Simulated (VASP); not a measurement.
# BeZn3Se4 (P-43m) in VASP: a series of runs

Runs on BeZn3Se4. Level: PBEsol. Tasks: relaxation of cell and atoms.

Program: VASP 6.6.1. These are calculated values, not measurements. Logs are shortened: lines on timing, memory, paths and dates and some standing lists are left out, and cuts for length are marked.

## 1. Starting point

The structure is cubic, space group P-43m (No. 215). The conventional cell has a = 5.518 Å, b = 5.518 Å, c = 5.518 Å, α = 90.00°, β = 90.00°, γ = 90.00°. Be (site symmetry -43m) is surrounded by 4 Se at 2.39 Å. Zn (site symmetry -42m) is surrounded by 4 Se at 2.39 Å. Se (site symmetry 3m) is surrounded by 1 Be at 2.39 Å and 3 Zn at 2.39 Å.

The cell was built by a generator and needn't be a form met in nature.

## 2. Relaxation of cell and atoms, PBEsol

File INCAR:

```
PREC     = Accurate       # precision mode
ENCUT    = 600            # plane-wave cutoff, eV
EDIFF    = 1E-6           # SCF threshold, eV
ISMEAR   = 0              # smearing method
SIGMA    = 0.03           # smearing width, eV
LREAL    = False          # projectors in reciprocal space
LASPH    = True           # aspherical terms in the spheres
NELM     = 80             # most SCF steps
ALGO     = Normal         # electronic algorithm
ISIF     = 3              # what is computed and relaxed
LWAVE    = False          # write WAVECAR
LCHARG   = False          # write CHGCAR
GGA      = PS             # functional
IBRION   = 2              # ionic algorithm
NSW      = 90             # ionic steps
EDIFFG   = -0.01          # ionic threshold
KPAR     = 2
```

File KPOINTS:

```
regular mesh
0
Gamma
  6 6 6
```

File POSCAR:

```
BeZn3Se4
1.0
    5.5182000000      0.0000000000      0.0000000000
    0.0000000000     -5.5182000000      0.0000000000
    0.0000000000      0.0000000000     -5.5182000000
Be Zn Se
1 3 4
Direct
    0.0000000000      0.5000000000      0.5000000000
    0.5000000000      0.0000000000      0.5000000000
    0.5000000000      0.5000000000      0.0000000000
    0.0000000000      0.0000000000      0.0000000000
    0.2500000000      0.2500000000      0.2500000000
    0.7500000000      0.7500000000      0.2500000000
    0.7500000000      0.2500000000      0.7500000000
    0.2500000000      0.7500000000      0.7500000000
```

Potentials or basis: VASP PAW PBE potentials, release 64 (Be, Zn, Se).

On the command line:

```
$ cat potpaw_PBE.64/Be/POTCAR potpaw_PBE.64/Zn/POTCAR potpaw_PBE.64/Se/POTCAR > POTCAR
$ mpirun -np 2 vasp_std > vasp.out
```

OUTCAR:

```text
PREC = Accurate
   ENCUT = 600
   EDIFF = 1E-6
   ISMEAR = 0
   LREAL = False
   LASPH = True
   NELM = 80
   ISIF = 3
   GGA = PS
   IBRION = 2
   NSW = 90
   EDIFFG = -0.01

 ion  position               nearest neighbor table
   1  0.000  0.500  0.500-   5 2.39   6 2.39   7 2.39   8 2.39
   2  0.500  0.000  0.500-   5 2.39   6 2.39   7 2.39   8 2.39
   3  0.500  0.500  0.000-   5 2.39   6 2.39   7 2.39   8 2.39
   4  0.000  0.000  0.000-   5 2.39   6 2.39   7 2.39   8 2.39
   5  0.250  0.250  0.250-   1 2.39   2 2.39   3 2.39   4 2.39
   6  0.750  0.750  0.250-   1 2.39   2 2.39   3 2.39   4 2.39
   7  0.750  0.250  0.750-   1 2.39   2 2.39   3 2.39   4 2.39
   8  0.250  0.750  0.750-   1 2.39   2 2.39   3 2.39   4 2.39

  LATTYP: Found a simple cubic cell.
 ALAT       =     5.5182000000

  Lattice vectors:

 A1 = (   5.5182000000,   0.0000000000,   0.0000000000)
 A2 = (   0.0000000000,  -5.5182000000,   0.0000000000)
 A3 = (   0.0000000000,   0.0000000000,  -5.5182000000)

Analysis of symmetry for initial positions (statically):
=====================================================================
 Subroutine PRICEL returns:
 Original cell was already a primitive cell.

 Routine SETGRP: Setting up the symmetry group for a
 simple cubic supercell.

 Subroutine GETGRP returns: Found 24 space group operations
 (whereof  8 operations were pure point group operations)
 out of a pool of 48 trial point group operations.

The static configuration has the point symmetry D_2d.
 The point group associated with its full space group is T_d .

Analysis of symmetry for dynamics (positions and initial velocities):
=====================================================================
 Subroutine PRICEL returns:
 Original cell was already a primitive cell.

 Routine SETGRP: Setting up the symmetry group for a
 simple cubic supercell.

 Subroutine GETGRP returns: Found 24 space group operations
 (whereof  8 operations were pure point group operations)
 out of a pool of 48 trial point group operations.

The dynamic configuration has the point symmetry D_2d.
 The point group associated with its full space group is T_d .

 Subroutine INISYM returns: Found 24 space group operations
 (whereof  8 operations are pure point group operations),
 and found     1 'primitive' translations

----------------------------------------------------------------------------------------

                                     Primitive cell

  volume of cell :     168.0321

  direct lattice vectors                    reciprocal lattice vectors
     5.518200000  0.000000000  0.000000000     0.181218513  0.000000000  0.000000000
     0.000000000 -5.518200000  0.000000000     0.000000000 -0.181218513  0.000000000
     0.000000000  0.000000000 -5.518200000     0.000000000  0.000000000 -0.181218513

  length of vectors
     5.518200000  5.518200000  5.518200000     0.181218513  0.181218513  0.181218513

  position of ions in fractional coordinates (direct lattice)
     0.000000000  0.500000000  0.500000000
     0.500000000  0.000000000  0.500000000
     0.500000000  0.500000000  0.000000000
     0.000000000  0.000000000  0.000000000
     0.250000000  0.250000000  0.250000000
     0.750000000  0.750000000  0.250000000
     0.750000000  0.250000000  0.750000000
     0.250000000  0.750000000  0.750000000

  ion indices of the primitive-cell ions
   primitive index   ion index
                 1           1
                 2           2
                 3           3
                 4           4
                 5           5
                 6           6
                 7           7
                 8           8

----------------------------------------------------------------------------------------

 KPOINTS: regular mesh

Automatic generation of k-mesh.
 Grid dimensions read from file:
 generate k-points for:    6    6    6

 Generating k-lattice:

  Cartesian coordinates                     Fractional coordinates (reciprocal lattice)
     0.030203086  0.000000000  0.000000000     0.166666667  0.000000000  0.000000000
     0.000000000 -0.030203086  0.000000000     0.000000000  0.166666667  0.000000000
     0.000000000  0.000000000 -0.030203086     0.000000000  0.000000000  0.166666667

  Length of vectors
     0.030203086  0.030203086  0.030203086

  Shift w.r.t. Gamma in fractional coordinates (k-lattice)
     0.000000000  0.000000000  0.000000000

 Subroutine IBZKPT returns following result:
 ===========================================

 Found     20 irreducible k-points:

 Following reciprocal coordinates:
            Coordinates               Weight
  0.000000  0.000000  0.000000      1.000000
  0.166667  0.000000  0.000000      6.000000
  0.333333  0.000000  0.000000      6.000000
  0.500000  0.000000  0.000000      3.000000
  0.166667  0.166667  0.000000     12.000000
  0.333333  0.166667  0.000000     24.000000
[... 12 lines left out ...]
  0.500000  0.500000  0.333333      6.000000
  0.500000  0.500000  0.500000      1.000000
   k-points           NKPTS =     20   k-points in BZ     NKDIM =     20   number of bands    NBANDS=     37
   number of dos      NEDOS =    301   number of ions     NIONS =      8
   total plane-waves  NPLWV = 110592
   dimension x,y,z NGX =    48 NGY =   48 NGZ =   48
   dimension x,y,z NGXF=    96 NGYF=   96 NGZF=   96
   ions per type =               1   3   4
   NGX,Y,Z   is equivalent  to a cutoff of  14.46, 14.46, 14.46 a.u.
   NGXF,Y,Z  is equivalent  to a cutoff of  28.92, 28.92, 28.92 a.u.
 SYSTEM =  unknown system
   PREC   = accura    normal or accurate (medium, high low for compatibility)
   ISTART =      0    job   : 0-new  1-cont  2-samecut
   ICHARG =      2    charge: 1-file 2-atom 10-const
   ISPIN  =      1    spin polarized calculation?
   LNONCOLLINEAR =      F non collinear calculations
   LSORBIT =      F    spin-orbit coupling
   LASPH  =      T    aspherical Exc in radial PAW
   ENCUT  =  600.0 eV  44.10 Ry    6.64 a.u.  11.02 11.02 11.02*2*pi/ulx,y,z
   NELM   =     80;   NELMIN=  2; NELMDL= -5     # of ELM steps
   EDIFF  = 0.1E-05   stopping-criterion for ELM
   LREAL  =      F    real-space projection
   EDIFFG = -.1E-01   stopping-criterion for IOM
   NSW    =     90    number of steps for IOM
   IBRION =      2    ionic relax: 0-MD 1-quasi-New 2-CG
   NFREE  =      1    steps in history (QN), initial steepest desc. (CG)
   ISIF   =      3    stress and relaxation
   ISYM   =      2    0-nonsym 1-usesym 2-fastsym
   POTIM  = 0.5000    time-step for ionic-motion
   TEBEG  =    0.0;   TEEND  =   0.0 temperature during run
   PSTRESS=    0.0 pullay stress
   NELECT =      62.0000    total number of electrons
   NUPDOWN=      -1.0000    fix difference up-down
   EMIN   =  10.00;   EMAX   =-10.00  energy-range for DOS
   EFERMI =   0.00;   METHOD = LEGACY
   ISMEAR =     0;   SIGMA  =   0.03  broadening in eV -4-tet -1-fermi 0-gaus
   EFERMI_NEDOS =   21; number of points for ismear=-14 and -15
   IALGO  =     38    algorithm
   IMIX   =      4    mixing-type and parameters
     AMIX     =   0.40;   BMIX     =  1.00
     AMIX_MAG =   1.60;   BMIX_MAG =  1.00
  volume/ion in A,a.u.               =      21.00       141.74
  Fermi-wavevector in a.u.,A,eV,Ry     =   1.174198  2.218912 18.758905  1.378741
  Thomas-Fermi vector in A             =   2.310599
   LORBIT       =      0    0 simple, 1 ext, 2 COOP (PROOUT), +10 PAW based schemes
   GGA     = PS    functional components
   LHFCALC =     F    Hartree Fock is set to
   AEXX    =    0.0000 exact exchange contribution
   IVDW    =     0    specifies the selected vdW correction
   LEPSILON=     F    determine dielectric tensor
   LRPA    =     F    only Hartree local field effects (RPA)
 conjugate gradient relaxation of ions
 non-spin polarized calculation
 Gauss-broadening in eV      SIGMA  =   0.03
  energy-cutoff  :      600.00
  volume of cell :      168.03
 maximum number of plane-waves:      5644
 NGX is ok and might be reduce to    48
   NGX = 23   NGY = 23   NGZ = 23

--------------------------------------- Ionic step        1  -------------------------------------------

 number of electron      61.9999992 magnetization

 Free energy of the ion-electron system (eV)
  ---------------------------------------------------
  ext. energy  EPLUGINS =         0.00000000
  ---------------------------------------------------
  free energy    TOTEN  =       -29.31155218 eV

  energy without entropy =      -29.31155218  energy(sigma->0) =      -29.31155218

------------------------ aborting loop because EDIFF is reached ----------------------------------------

  FORCE on cell =-STRESS in cart. coord.  units (eV):
  Direction    XX          YY          ZZ          XY          YZ          ZX
  --------------------------------------------------------------------------------------
  -------------------------------------------------------------------------------------
  Total        0.9333841      0.9333841      0.9333841      0.0000000     -0.0000000      0.0000000
  in kB        8.8997676      8.8997676      8.8997676      0.0000000     -0.0000000      0.0000000
  external PRESSURE =       8.8997676 kB  Pullay stress =       0.0000000 kB
[... 237 lines left out ...]
  energy  without entropy=      -29.6479397456  energy(sigma->0) =      -29.64793975

--------------------------------------- Ionic step        7  -------------------------------------------

 number of electron      61.9999982 magnetization

 Free energy of the ion-electron system (eV)
  ---------------------------------------------------
  ext. energy  EPLUGINS =         0.00000000
  ---------------------------------------------------
  free energy    TOTEN  =       -29.64821194 eV

  energy without entropy =      -29.64821194  energy(sigma->0) =      -29.64821194

 E-fermi :   2.1444     XC(G=0):  -9.6274

 val. band max:        1.9769041688   @ k =   0.0000   0.0000   0.0000
 cond. band min:       3.8196665742   @ k =   0.0000   0.0000   0.0000
 fundamental gap:      1.8427624054
 Fermi energy:         2.1443945277

 k-point     1 :       0.0000    0.0000    0.0000
  band No.  band energies     occupation
      1     -11.4979      2.00000
      2     -10.2196      2.00000
      3     -10.2196      2.00000
      4     -10.2196      2.00000
      5      -4.5532      2.00000
      6      -4.5155      2.00000
[... 824 lines left out ...]
  FREE ENERGIE OF THE ION-ELECTRON SYSTEM (eV)
  ---------------------------------------------------
  free  energy   TOTEN  =       -29.6482119436 eV

  energy  without entropy=      -29.6482119436  energy(sigma->0) =      -29.64821194

 reached required accuracy - stopping structural energy minimisation
```

Run time: 5.7 min. Hardware: 2 MPI ranks of Intel Xeon Platinum 8488C (Sapphire Rapids), shared host; peak memory 0.4 GiB.

Results:

| Property | Result |
| --- | --- |
| Free energy | -29.6482 eV |
| Relaxed volume | 20.96 Å³/atom |
| Relaxed cell | a = 5.515 Å, b = 5.515 Å, c = 5.515 Å, α = 90.00°, β = 90.00°, γ = 90.00° |
| Space group after relaxing (to 0.05 Å) | P-43m (No. 215) |
| Energy gained by relaxing | 42.1 meV/atom |
| Ionic steps | 7 |
| Pressure after relaxing | 0.0 GPa |
| Band gap on the k mesh | 1.84 eV, direct |

The path:
```
step  energy change (eV)  largest force (eV/Å)  pressure (GPa)  volume (Å³)
   1              0.0000                1.2456            0.89       168.03
   2             -0.2300                0.6667           -0.87       170.89
   3             -0.2923                0.1660           -2.02       173.33
   4             -0.3329                0.0963            0.48       166.36
   5             -0.3364                0.0353           -0.08       167.81
   6             -0.3364                0.0307           -0.16       167.92
   7             -0.3367                0.0041           -0.03       167.71
```

Final structure:
```cif
data_structure
_symmetry_space_group_name_H-M 'P 1'
_symmetry_Int_Tables_number 1
_cell_length_a 5.5146
_cell_length_b 5.5146
_cell_length_c 5.5146
_cell_angle_alpha 90.000
_cell_angle_beta 90.000
_cell_angle_gamma 90.000
_cell_volume 167.71
loop_
_atom_site_label
_atom_site_type_symbol
_atom_site_fract_x
_atom_site_fract_y
_atom_site_fract_z
_atom_site_occupancy
Be1 Be 0.00000 0.50000 0.50000 1
Zn1 Zn 0.50000 0.00000 0.50000 1
Zn2 Zn 0.50000 0.50000 0.00000 1
Zn3 Zn 0.00000 0.00000 0.00000 1
Se1 Se 0.23641 0.26359 0.26359 1
Se2 Se 0.76359 0.73641 0.26359 1
Se3 Se 0.76359 0.26359 0.73641 1
Se4 Se 0.23641 0.73641 0.73641 1
```

Levels at points of the mesh, in eV from the valence-band top:
| k point | band 28 | band 29 | band 30 | band 31 | band 32 | band 33 | band 34 | band 35 |
| --- | --- | --- | --- | --- | --- | --- | --- | --- |
| (0.00, 0.00, 0.00) | -2.18 | 0.00 | 0.00 | 0.00 | 1.84 | 2.79 | 2.79 | 2.79 |
| (0.50, 0.00, 0.00) | -1.52 | -1.52 | -1.09 | -1.09 | 3.56 | 4.01 | 4.11 | 4.39 |
| (0.50, 0.50, 0.00) | -1.15 | -1.15 | -1.03 | -0.49 | 3.63 | 4.56 | 4.56 | 4.68 |
| (0.50, 0.50, 0.50) | -0.74 | -0.74 | -0.66 | -0.66 | 2.63 | 2.63 | 2.63 | 3.32 |

Caveat: the PAW data sets were made with another functional, which shifts forces and pressure a little.

## 3. Relaxation of cell and atoms, PBEsol

Edit INCAR of step 2 so:

```diff
@@ -2,3 +2,3 @@
 ENCUT    = 600            # plane-wave cutoff, eV
-EDIFF    = 1E-6           # SCF threshold, eV
+EDIFF    = 1E-7           # SCF threshold, eV
 ISMEAR   = 0              # smearing method
@@ -15,3 +15,3 @@
 NSW      = 90             # ionic steps
-EDIFFG   = -0.01          # ionic threshold
+EDIFFG   = -0.005         # ionic threshold
 KPAR     = 2
```

KPOINTS is that of step 2.

File POSCAR:

```
BeZn3Se4                                
1.0
    5.5146480203      0.0000000000      0.0000000000
   -0.0000000000     -5.5146480203     -0.0000000000
    0.0000000000      0.0000000000     -5.5146480203
  Be              Zn              Se            
     1     3     4
Direct
     0.0000000000000000    0.5000000000000000    0.5000000000000000
     0.5000000000000000    1.0000000000000000    0.5000000000000000
     0.5000000000000000    0.5000000000000000    0.0000000000000000
     0.0000000000000000    1.0000000000000000    0.0000000000000000
     0.2364104914637274    0.2635895085362727    0.2635895085362727
     0.7635895085362725    0.7364104914637275    0.2635895085362727
     0.7635895085362725    0.2635895085362727    0.7364104914637275
     0.2364104914637274    0.7364104914637275    0.7364104914637275
```

Potentials or basis: VASP PAW PBE potentials, release 64 (Be, Zn, Se).

On the command line:

```
$ cat potpaw_PBE.64/Be/POTCAR potpaw_PBE.64/Zn/POTCAR potpaw_PBE.64/Se/POTCAR > POTCAR
$ mpirun -np 2 vasp_std > vasp.out
```

OUTCAR:

```text
PREC = Accurate
   ENCUT = 600
   EDIFF = 1E-7
   ISMEAR = 0
   LREAL = False
   LASPH = True
   NELM = 80
   ISIF = 3
   GGA = PS
   IBRION = 2
   NSW = 90
   EDIFFG = -0.005

 ion  position               nearest neighbor table
   1  0.000  0.500  0.500-   5 2.26   6 2.26   7 2.26   8 2.26
   2  0.500  0.000  0.500-   5 2.43   6 2.43   7 2.43   8 2.43
   3  0.500  0.500  0.000-   5 2.43   6 2.43   7 2.43   8 2.43
   4  0.000  0.000  0.000-   5 2.43   6 2.43   7 2.43   8 2.43
   5  0.236  0.264  0.264-   1 2.26   2 2.43   3 2.43   4 2.43
   6  0.764  0.736  0.264-   1 2.26   2 2.43   3 2.43   4 2.43
   7  0.764  0.264  0.736-   1 2.26   2 2.43   3 2.43   4 2.43
   8  0.236  0.736  0.736-   1 2.26   2 2.43   3 2.43   4 2.43

  LATTYP: Found a simple cubic cell.
 ALAT       =     5.5146480203

  Lattice vectors:

 A1 = (   5.5146480203,   0.0000000000,   0.0000000000)
 A2 = (   0.0000000000,  -5.5146480203,   0.0000000000)
 A3 = (   0.0000000000,   0.0000000000,  -5.5146480203)

Analysis of symmetry for initial positions (statically):
[... 190 lines left out ...]
 Fermi energy:         2.1443853159

 k-point     1 :       0.0000    0.0000    0.0000
  band No.  band energies     occupation
      1     -11.4979      2.00000
      2     -10.2195      2.00000
      3     -10.2195      2.00000
      4     -10.2195      2.00000
      5      -4.5536      2.00000
      6      -4.5159      2.00000
[... 789 lines left out ...]
     36       7.8405      0.00000
     37       7.8405      0.00000

------------------------ aborting loop because EDIFF is reached ----------------------------------------

  FORCE on cell =-STRESS in cart. coord.  units (eV):
  Direction    XX          YY          ZZ          XY          YZ          ZX
  --------------------------------------------------------------------------------------
  -------------------------------------------------------------------------------------
  Total       -0.0236016     -0.0236016     -0.0236016      0.0000000      0.0000000      0.0000000
  in kB       -0.2254749     -0.2254749     -0.2254749      0.0000000      0.0000000      0.0000000
  external PRESSURE =      -0.2254749 kB  Pullay stress =       0.0000000 kB

 VOLUME and BASIS-vectors are now :
 -----------------------------------------------------------------------------
  energy-cutoff  :      600.00
  volume of cell :      167.71
      direct lattice vectors                 reciprocal lattice vectors
     5.514648020  0.000000000  0.000000000     0.181335236  0.000000000  0.000000000
     0.000000000 -5.514648020  0.000000000     0.000000000 -0.181335236  0.000000000
     0.000000000  0.000000000 -5.514648020     0.000000000  0.000000000 -0.181335236

 POSITION                                       TOTAL-FORCE (eV/Angst)
 -----------------------------------------------------------------------------------
      0.00000     -2.75732     -2.75732         0.000000      0.000000     -0.000000
      2.75732      0.00000     -2.75732         0.000000     -0.000000     -0.000000
      2.75732     -2.75732      0.00000         0.000000      0.000000      0.000000
      0.00000      0.00000      0.00000         0.000000      0.000000      0.000000
      1.30372     -1.45360     -1.45360        -0.002390     -0.002390     -0.002390
      4.21093     -4.06104     -1.45360         0.002390      0.002390     -0.002390
      4.21093     -1.45360     -4.06104         0.002390     -0.002390      0.002390
      1.30372     -4.06104     -4.06104        -0.002390      0.002390      0.002390
 -----------------------------------------------------------------------------------
    total drift:                               -0.000000      0.000000      0.000000

  FREE ENERGIE OF THE ION-ELECTRON SYSTEM (eV)
  ---------------------------------------------------
  free  energy   TOTEN  =       -29.6481708508 eV

  energy  without entropy=      -29.6481708508  energy(sigma->0) =      -29.64817085

 reached required accuracy - stopping structural energy minimisation
```

It took 72 s on 2 MPI ranks of Intel Xeon Platinum 8488C (Sapphire Rapids), shared host; peak memory 0.38 GiB.

What came out:

```yaml
Free_energy: -29.6482 eV
Pressure_after_relaxing: 0.0 GPa
Largest_force_after_relaxing: 0.004 eV/Å
Band_gap_on_the_k_mesh: 1.84 eV, direct
```

Forces on the atoms (eV/Å):
```
Be   0.000  0.000  0.000
Zn   0.000  0.000  0.000
Zn   0.000  0.000  0.000
Zn   0.000  0.000  0.000
Se  -0.002 -0.002 -0.002
Se   0.002  0.002 -0.002
Se   0.002 -0.002  0.002
Se  -0.002  0.002  0.002
```

Final structure:
```
CELL_PARAMETERS angstrom
5.51465 0.00000 0.00000
0.00000 -5.51465 0.00000
0.00000 0.00000 -5.51465
ATOMIC_POSITIONS crystal
Be 0.00000 0.50000 0.50000
Zn 0.50000 0.00000 0.50000
Zn 0.50000 0.50000 0.00000
Zn 0.00000 0.00000 0.00000
Se 0.23641 0.26359 0.26359
Se 0.76359 0.73641 0.26359
Se 0.76359 0.26359 0.73641
Se 0.23641 0.73641 0.73641
```

Caveat: the relaxation stopped at its first step, so nothing moved; the PAW data sets were made with another functional, which shifts forces and pressure a little.
